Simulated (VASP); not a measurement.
Level of theory: PBEsol GGA, VASP's PBE PAW potentials (set 64) (plane waves; VASP).

A VASP calculation is set up with these files.

KPOINTS:
```
k-points along high-symmetry lines
10
Line-mode
Reciprocal
  0.000000   0.000000   0.000000 ! GAMMA
  0.000000   0.000000   0.500000 ! X

  0.000000   0.000000   0.500000 ! X
  0.250000   0.250000   0.250000 ! P

  0.250000   0.250000   0.250000 ! P
  0.000000   0.500000   0.000000 ! N

  0.000000   0.500000   0.000000 ! N
  0.000000   0.000000   0.000000 ! GAMMA

  0.000000   0.000000   0.000000 ! GAMMA
  0.500000   0.500000  -0.500000 ! M

  0.500000   0.500000  -0.500000 ! M
  0.271812   0.728188  -0.271812 ! S

 -0.271812   0.271812   0.271812 ! S_0
  0.000000   0.000000   0.000000 ! GAMMA

  0.000000   0.000000   0.500000 ! X
 -0.043624   0.043624   0.500000 ! R

  0.500000   0.500000  -0.043624 ! G
  0.500000   0.500000  -0.500000 ! M
```

File POSCAR:
```
VSi
1
   -1.6137247706     1.6137247706     5.3574619801
    1.6137247706    -1.6137247706     5.3574619801
    1.6137247706     1.6137247706    -5.3574619801
V Si
2 2
Direct
  0.7475805089   0.7475805089   1.0000000000
  0.4975805089   0.9975805089   0.5000000000
  0.1684194911   0.1684194911   0.0000000000
  0.9184194911   0.4184194911   0.5000000000
```

### INCAR
```
# general
SYSTEM  = VSi
PREC    = Accurate
ENCUT   = 400   # plane-wave cut-off (eV)
LREAL   = .False.
LASPH   = .True.   # aspherical one-centre terms
ICHARG  = 11

# electronic loop
EDIFF   = 1E-7   # SCF stop (eV)
NELM    = 100
ALGO    = Normal   # blocked Davidson
LMAXMIX = 4

# smearing
ISMEAR  = 0   # Gaussian
SIGMA   = 0.05   # width (eV)

# functional
GGA     = PS

# spin
ISPIN   = 2
MAGMOM  = 0.1 0.1 -0.0 -0.0

# output
LWAVE   = .False.
LCHARG  = .False.
LORBIT  = 11   # lm-projected
```

POTCAR, in this order: V_sv Si (PBE.64 set). Program: vasp_std. Read from the step before: CHGCAR.

Output of the run:

### OSZICAR
```
       N       E                     dE             d eps       ncg     rms          rms(c)
DAV:   1     0.321533365326E+03    0.32153E+03   -0.18113E+04  8496   0.138E+03
DAV:   2    -0.143665802594E+02   -0.33590E+03   -0.32896E+03  7803   0.462E+02
DAV:   3    -0.303622817540E+02   -0.15996E+02   -0.14937E+02  9895   0.966E+01
DAV:   4    -0.307726074423E+02   -0.41033E+00   -0.40448E+00  8637   0.140E+01
DAV:   5    -0.307833895383E+02   -0.10782E-01   -0.10777E-01  9703   0.210E+00
DAV:   6    -0.307836544063E+02   -0.26487E-03   -0.26485E-03  9899   0.303E-01
DAV:   7    -0.307836586569E+02   -0.42506E-05   -0.42507E-05  9770   0.371E-02
DAV:   8    -0.307836587611E+02   -0.10425E-06   -0.10447E-06  8982   0.602E-03
DAV:   9    -0.307836587639E+02   -0.27840E-08   -0.25775E-08  6310   0.990E-04
   1 F= -.30783659E+02 E0= -.30782255E+02  d E =-.280840E-02  mag=     0.0002
```

### OUTCAR
```



 magnetization (x)

# of ion       s       p       d       tot
------------------------------------------
    1        0.000   0.000   0.000   0.000
    2        0.000   0.000   0.000   0.000
    3       -0.000  -0.000   0.000  -0.000
    4       -0.000  -0.000   0.000  -0.000
--------------------------------------------------
tot         -0.000   0.000   0.000   0.000
```
(Selected blocks of OUTCAR.)

**OUTCAR**
```
 val. band max:        8.9883013418   @ k =   0.1111   0.3889   0.1111

 cond. band min:       9.0132383301   @ k =   0.0000   0.0000   0.2222



 spin component 1

 k-point     1 :       0.0000    0.0000    0.0000
  band No.  band energies     occupation
      1     -54.3247      1.00000
      2     -54.3057      1.00000
      3     -28.4268      1.00000
      4     -28.2711      1.00000
      5     -28.2711      1.00000
      6     -28.2605      1.00000
      7     -28.2485      1.00000
      8     -28.2485      1.00000
      9      -1.7217      1.00000
     10       2.0381      1.00000
     11       4.0924      1.00000
     12       7.5209      1.00000
     13       7.8746      1.00000
     14       8.6218      1.00000
     15       8.7243      1.00000
     16       8.7243      1.00000
     17       9.2711      0.00000
     18       9.2711      0.00000
     19       9.9099      0.00000
     20      10.3881      0.00000
     21      11.7247      0.00000

 k-point     2 :       0.0000    0.0000    0.0556
  band No.  band energies     occupation
      1     -54.3243      1.00000
      2     -54.3053      1.00000
      3     -28.4252      1.00000
      4     -28.2762      1.00000
      5     -28.2732      1.00000
      6     -28.2603      1.00000
      7     -28.2507      1.00000
      8     -28.2497      1.00000
      9      -1.6315      1.00000
     10       2.0963      1.00000
     11       4.1418      1.00000
     12       7.4320      1.00000
     13       7.8337      1.00000
     14       8.4968      1.00000
     15       8.6720      1.00000
     16       8.8197      1.00000
     17       9.2330      0.00000
     18       9.2548      0.00000
     19       9.8535      0.00000
     20      10.3172      0.00000
     21      11.7340      0.00000

 k-point     3 :       0.0000    0.0000    0.1111
  band No.  band energies     occupation
      1     -54.3227      1.00000
      2     -54.3047      1.00000
...
```

The density is held fixed in this step, so its total energy and stress have no physical meaning. The crystal is a metal in this run: the "val. band max" and "cond. band min" lines give only the sampled levels next to the Fermi level, not the edges of a gap.

The structure was generated: VSi was put into the NbAs type (I4_1md), which need not be its known phase. It was relaxed first.
